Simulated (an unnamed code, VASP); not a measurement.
## Si (Si strained to the junction's net): VASP beside the unnamed code

Aim: how closely do two programs agree when they are given the same cell, functional and k mesh? Of the first pair: The structure shown is the start of the unnamed-code relaxation below; VASP solves that cell, so the two are compared at the walk's first step.

Main program and level: unnamed code; plane waves, with VASP 6.6.1 beside it; PBE with D3(BJ).

### Step 1. Starting point

The structure is trigonal, space group R-3m (No. 166). Conventional cell: a = 3.750 Å, b = 3.750 Å, c = 9.676 Å, α = 90.00°, β = 90.00°, γ = 120.00°. Nearest to Si lie 4 Si at 2.31 to 2.42 Å.

### Step 2. The unnamed code: relaxation, PBE with D3(BJ)

The unnamed code runs on its default PAW (the set named soft_2) files.

The two programs are compared at the cell with which this relaxation starts, whose forces are those of its first step.

The input, input.yaml:

```yaml
crystal:
  lattice:
    - [3.75, 0.0, 0.0]
    - [-1.875, 3.2475952642, 0.0]
    - [0.0, 0.0, 9.6764298848]
  atoms:
    - { symbol: Si, position: [0.0, 0.0, 0.0] }
    - { symbol: Si, position: [0.0, 0.0, 0.25] }
    - { symbol: Si, position: [0.3333333333, 0.6666666667, 0.3333333333] }
    - { symbol: Si, position: [0.3333333333, 0.6666666667, 0.5833333333] }
    - { symbol: Si, position: [0.6666666667, 0.3333333333, 0.6666666667] }
    - { symbol: Si, position: [0.6666666667, 0.3333333333, 0.9166666667] }
kpoints:
  mp_grid: { grid: [12, 12, 3] }
scf:
  occupations: { method: fermi_dirac, width: 0.1 }
  max_iter: 150
hamiltonian:
  xc: pbe
  dispersion: d3bj
relax:
  f_tol: 0.01
  max_steps: 40
  cell: { fix: [a, b, angles] }
```

Run with:

```bash
$ dft run input.yaml --threads 4 --pin off --max-ram 12288MiB --backend cpu --events-out ev --progress --plain --runs-dir out
```

Numbers of over 12 decimals in the logs are rounded to 6 here.

Log:

```text
Engine: dft, x86_64-unknown-linux-gnu
Pseudopotentials: kind: paw
Pseudopotential: Si, paw, valence charge 4, recommended cutoff 420 eV (normal), Si.paw
Functional definition: PBE
  parameter kappa = 0.804
  parameter beta = 0.066725
  exchange = pbe_x(kappa = kappa, mu = beta*pi^2/3)
  correlation = pbe_c(beta = beta)
Crystal: 6 atoms, lattice volume = 117.844 Å³
Basis set: ecut = 420 eV, 2325 PW (Γ), exchange–correlation on 54×54×144 points (8 copies of the dense FFT grid, shifted against one another)
Bands: 18, of which v1, the nominal top of the filled ones, is band 12 counted from 1 (11 counted from 0)
Symmetry: 36 space group operations
Space group: R-3m (ITA 166), of the structure as read, at distance tolerance 4.9e-5 Å
k-points: 50 of 432
Non-local potential: Si, projectors of the file, l = 0: 2, l = 1: 2, l = 2: 2
PAW form: soft (Blöchl's): semilocal exchange-correlation on the pseudo side does not see the compensation charge
PAW one-centre angular grid: Si, 110 points (default); XC on 64 Gauss nodes
Initial density: superposition of atomic densities (neutral atoms: chi_scale 0, normalization atom), corrected by the library's trained network
Initial wavefunctions: pseudopotential atomic-orbital guess
Functional: x = pbe(κ = 0.804, μ = 0.219515), c = pbe(β = 0.066725)
SCF iter   1: F=—  HF=-3816.581279 eV  |F-HF|=—  |Δ(HF+E_count)|=         —  Δρ=9.32e-4  dr2=5.59e-4  ethr=1.77e-3  ⟨swp⟩=6.6  Hψ=5628  notcnv=0
preconditioner: auto → Resta (q_TF=auto, 2.093 Å⁻¹)  ε∞=5.4  [insulator: Δε(μ)=0.432 eV  Ē_g=7.965 eV  σ=0.100 eV  W_gap=0.79  n_scr=24 (ndim 8)  ℏωp=16.8 eV  f_vac=0.000  D(μ)=0.08/eV (n_scr^D=0)  ε∞_Penn≈5.4]
SCF iter   2: F=—  HF=-3816.582341 eV  |F-HF|=—  |Δ(HF+E_count)|=   1.06e-3  Δρ=5.14e-4  dr2=1.97e-4  ethr=2.33e-6  ⟨swp⟩=2.2  Hψ=1858  notcnv=0
SCF iter   3: F=—  HF=-3816.582507 eV  |F-HF|=—  |Δ(HF+E_count)|=   1.67e-4  Δρ=7.67e-5  dr2=4.92e-6  ethr=8.20e-7  ⟨swp⟩=2.2  Hψ=1479  notcnv=0
SCF iter   4: F=—  HF=-3816.582466 eV  |F-HF|=—  |Δ(HF+E_count)|=   4.12e-5  Δρ=3.40e-5  dr2=1.08e-6  ethr=2.05e-8  ⟨swp⟩=2.0  Hψ=1467  notcnv=0
iter 5 did not close the SCF: its close was put off for the readings that it lacked (scf_convergence_deferred on its scf_iter line)
SCF iter   5: F=-3816.582467 eV  HF=-3816.582467 eV  |F-HF|=7.15e-9  |Δ(HF+E_count)|=   6.84e-7  Δρ=4.31e-6  dr2=2.07e-8  ethr=4.50e-9  ⟨swp⟩=2.2  Hψ=1474  notcnv=0
SCF iter   6: F=-3816.582467 eV  HF=-3816.582467 eV  |F-HF|=5.78e-10  |Δ(HF+E_count)|=   1.10e-8  Δρ=1.56e-6  dr2=2.17e-9  ethr=8.61e-11  ⟨swp⟩=1.9  Hψ=3030  notcnv=0
SCF 1 converged in 6 iterations: F = -3816.582467 eV  dr2 = 2.17e-9
  greatest PAW one-centre occupation: 0.636 electrons in one spin orbital (limit 2), on the Si atom at site 5 (counted from 0), in its partial waves of l = 0
relax step   1: F+E_penalty+E_count = -3816.58246677 eV  Δ(F+E_penalty+E_count) = +0.000e0 eV  max|allowed force component| = 5.589e-1 eV/Å  Δτ_max = 0.0000 Å  P = +1.682 GPa  Ω = 117.844 Å³  fix = [a, b, alpha, beta, gamma]  reactions: a +5.303, b +5.303 GPa  (6 SCF iters, dr2 threshold 1.00e-7 eV, accepted)
[...]
relax step   2: F+E_penalty+E_count = -3816.64807033 eV  Δ(F+E_penalty+E_count) = -6.560e-2 eV  max|allowed force component| = 1.722e-1 eV/Å  Δτ_max = 0.0096 Å  P = +3.173 GPa  Ω = 115.777 Å³  energy of the carried Pulay correction = +3.066e-4 eV  fix = [a, b, alpha, beta, gamma]  reactions: a +5.283, b +5.283 GPa  (5 SCF iters, dr2 threshold 6.00e-7 eV, accepted)
[...]
relax step   3: F+E_penalty+E_count = -3816.65163468 eV  Δ(F+E_penalty+E_count) = -3.564e-3 eV  max|allowed force component| = 3.373e-2 eV/Å  Δτ_max = 0.0065 Å  P = +3.359 GPa  Ω = 115.493 Å³  energy of the carried Pulay correction = +3.492e-4 eV  fix = [a, b, alpha, beta, gamma]  reactions: a +4.968, b +4.968 GPa  (4 SCF iters, dr2 threshold 6.00e-7 eV, accepted)
[...]
relax step   4: F+E_penalty+E_count = -3816.65175347 eV  Δ(F+E_penalty+E_count) = -1.188e-4 eV  max|allowed force component| = 1.150e-3 eV/Å  Δτ_max = 0.0012 Å  P = +3.360 GPa  Ω = 115.504 Å³  energy of the carried Pulay correction = +3.475e-4 eV  fix = [a, b, alpha, beta, gamma]  reactions: a +5.038, b +5.038 GPa  (3 SCF iters, dr2 threshold 7.11e-8 eV, accepted)
[...]
relax step   5: F+E_penalty+E_count = -3816.65148158 eV  Δ(F+E_penalty+E_count) = +2.719e-4 eV  max|allowed force component| = 1.075e-3 eV/Å  Δτ_max = 0.0000 Å  P = +3.355 GPa  Ω = 115.504 Å³  fix = [a, b, alpha, beta, gamma]  reactions: a +5.035, b +5.035 GPa  stress off target by 4.94e-3 GPa on what of the cell is left free  SCF on the basis re-selected at this cell (its energy is not comparable with the rows above)  (4 SCF iters)
basis re-selected at this cell: Δ(F+E_penalty+E_count) = +2.719e-4 eV, ΔP = -0.005 GPa vs the last step (what re-selecting the basis moved, of the pressure what is left beyond the Pulay correction that the steps carried, after the strain that the cell walked since its last selection, with what the two solves' SCF thresholds leave and, on support functions, any second-order correction that the steps lacked; it is no measure of the basis error at this ecutwfc). The dense FFT grid was sized anew with the basis: this SCF ran on 27×27×64 points, the steps before it on 27×27×72, so part of this shift can come from that change (see relax.cell in the input reference). [rest of the remark cut]
SCF converged after 4 iterations
Free energy (F): -3816.651482 eV
Harris-Foulkes:  -3816.651482 eV  (|F-HF|=8.96e-11)
Internal energy: -3816.646887 eV  (E = F + TS)
E sigma→0 (E₀):  -3816.649184 eV
Entropy (-TS):   -0.004595 eV (-0.766 meV/atom)
Fermi energy:    6.908796 eV
--- Per-component energies (eV) ---
  E_band       = 35.330115
  E_kinetic    = 246.480719
  E_local      = -157.172404  (includes V_loc(G=0)·N_el)
  E_nonlocal   = 157.691751
  E_hartree    = 43.312188
  E_xc         = -333.048803
  E_vxc        = -282.967810  (∫ρ·V_xc dr)
  E_paw        = -3077.281611  (= ΣΔE_a)
  E_vpaw       = -15.326578  (= ΣTr[D̂ρ^β])
  E_aug_tail   = 0.000034  (compensation charges beyond the density's cutoff)
  E_ewald      = -694.667778
  E_disp       = -1.960983  (pairwise vdW)
  E_smearing   = -0.004595  (= −TS)
  E_closure    = -0.000000  (closes the sum)
  Σ components = -3816.651482   (vs F -3816.651482, Δ=0.00e0)
--- Forces (eV/Å), atoms counted from 1 ---
  atom   1  Si     0.00000000     0.00000000     0.00107522
  atom   2  Si    -0.00000000    -0.00000000    -0.00107522
  atom   3  Si     0.00000000     0.00000000     0.00107522
  atom   4  Si    -0.00000000    -0.00000000    -0.00107522
  atom   5  Si    -0.00000000     0.00000000     0.00107522
  atom   6  Si    -0.00000000    -0.00000000    -0.00107522
  max |Σ_I F_I| component: 6.17e-17 eV/Å
--- Stress (GPa, compression-positive) ---
        5.035106       0.000000      -0.000000
       -0.000000       5.035106       0.000000
       -0.000000       0.000000      -0.004945
  P = ⅓ Tr σ = 3.3551 GPa (33.551 kbar)
--- Relaxed structure (4 steps of the walk, 4 accepted, 1 SCFs on fresh bases) ---
  F+E_penalty+E_count = -3816.65148158 eV   max|allowed force component| = 1.075e-3 eV/Å   (the final SCF, on the basis selected at the relaxed cell)
  cell:  # Å, volume = 115.5044 Å³
    - [3.750000, 0, 0]
    - [-1.875000, 3.247595, 0]
    - [0, 0, 9.484305]
  atoms:
    - { symbol: Si, position: [5.962173914599857e-19, 1.7034782613142487e-19, 0.00154488] }
    - { symbol: Si, position: [-5.962173914599857e-19, -1.7034782613142473e-19, 0.248455] }
    - { symbol: Si, position: [0.333333, 0.666667, 0.334878] }
    - { symbol: Si, position: [0.333333, 0.666667, 0.581788] }
    - { symbol: Si, position: [0.666667, 0.333333, 0.668212] }
    - { symbol: Si, position: [0.666667, 0.333333, 0.915122] }
```

Run time: 3.6 s. Hardware: 4 threads of Intel Xeon Platinum 8488C (Sapphire Rapids), shared host; peak memory 0.54 GiB.

### Step 3. VASP: single point, PBE with D3(BJ), start cell, pair 1

The same cell, functional, mesh and smearing now go to VASP, with its own data sets.

Lines of VASP's logs that name or quote its potential files are left out.

The input, INCAR:

```
SYSTEM = Si
PREC = Accurate
ENCUT = 400
EDIFF = 1E-06
NELM = 120
ISMEAR = -1
SIGMA = 0.1
LREAL = .FALSE.
ALGO = Normal
GGA = PE
IVDW = 12
NBANDS = 18
LORBIT = 11
LWAVE = .FALSE.
LCHARG = .FALSE.
ISIF = 2
LASPH = .TRUE.
GGA_COMPAT = .FALSE.
EFERMI = MIDGAP
KPAR = 2
```

The input, POSCAR:

```
Si
1.0
    3.7500000000      0.0000000000      0.0000000000
   -1.8750000000      3.2475950000      0.0000000000
    0.0000000000      0.0000000000      9.6764300000
Si
6
Direct
    0.0000000000      0.0000000000      0.0000000000
    0.0000000000      0.0000000000      0.2499999483
    0.3333334360      0.6666668719      0.3333333678
    0.3333334360      0.6666668719      0.5833333161
    0.6666667180      0.3333334360      0.6666666322
    0.6666667180      0.3333334360      0.9166666839
```

The input, KPOINTS:

```
Automatic mesh
0
Gamma
12 12 3
0 0 0
```

PAW data sets: Si (PBE family, release 64).

Run with:

```bash
$ mpirun -np 2 vasp_std
```

Log:

```text
[banner, memory and clock lines left out]
running    2 mpi-ranks, on    1 nodes
 distrk:  each k-point on    1 cores,    2 groups
 distr:  one band on    1 cores,    1 groups

 POSCAR found type information on POSCAR Si
 POSCAR found :  1 types and       6 ions
 LDA part: xc-table for (Slater+PW92), standard interpolation
 POSCAR, INCAR and KPOINTS ok, starting setup
 FFT: planning ... GRIDC
 FFT: planning ... GRID_SOFT
 FFT: planning ... GRID
 WAVECAR not read
 entering main loop
       N       E                     dE             d eps       ncg     rms          rms(c)
DAV:   1     0.413179095137E+02    0.41318E+02   -0.79641E+03  1800   0.865E+02
DAV:   2    -0.300866119140E+02   -0.71405E+02   -0.68822E+02  2356   0.138E+02
DAV:   3    -0.329252768555E+02   -0.28387E+01   -0.28231E+01  2410   0.272E+01
DAV:   4    -0.329564739715E+02   -0.31197E-01   -0.31165E-01  2452   0.351E+00
DAV:   5    -0.329569494454E+02   -0.47547E-03   -0.47536E-03  2460   0.392E-01    0.871E+00
DAV:   6    -0.325312812399E+02    0.42567E+00   -0.24867E-01  2118   0.229E+00    0.533E+00
DAV:   7    -0.323486304624E+02    0.18265E+00   -0.51434E-01  2106   0.339E+00    0.360E-01
DAV:   8    -0.323498234468E+02   -0.11930E-02   -0.32075E-02  2114   0.100E+00    0.169E-01
DAV:   9    -0.323503597614E+02   -0.53631E-03   -0.10139E-03  2588   0.197E-01    0.116E-01
DAV:  10    -0.323505747614E+02   -0.21500E-03   -0.23360E-04  2078   0.818E-02    0.323E-02
DAV:  11    -0.323505954664E+02   -0.20705E-04   -0.78337E-05  2350   0.456E-02    0.222E-02
DAV:  12    -0.323505967581E+02   -0.12917E-05   -0.45199E-06  2346   0.126E-02    0.152E-02
DAV:  13    -0.323505981608E+02   -0.14027E-05   -0.29546E-06  2092   0.102E-02    0.225E-03
DAV:  14    -0.323505982282E+02   -0.67427E-07   -0.49479E-08  1252   0.137E-03
   1 F= -.34271918E+02 E0= -.34269993E+02  d E =-.384888E-02
```

(Part 1 of 2 ends here.)

[Lines on the potential files, build, host, timing and source positions are cut from VASP's logs without a mark.]

[Logs are printed without paths, hosts, clocks, repeated set-up lines and the standing remarks that a program may print on its own settings, such as how far it seeks lower states.]

[Hosts, paths, dates, database ids (printed as entryN), source tags and the programs' standing remarks are cut or masked in the printed files.]

[VASP runs that did not converge can be left out without a line of their own.]
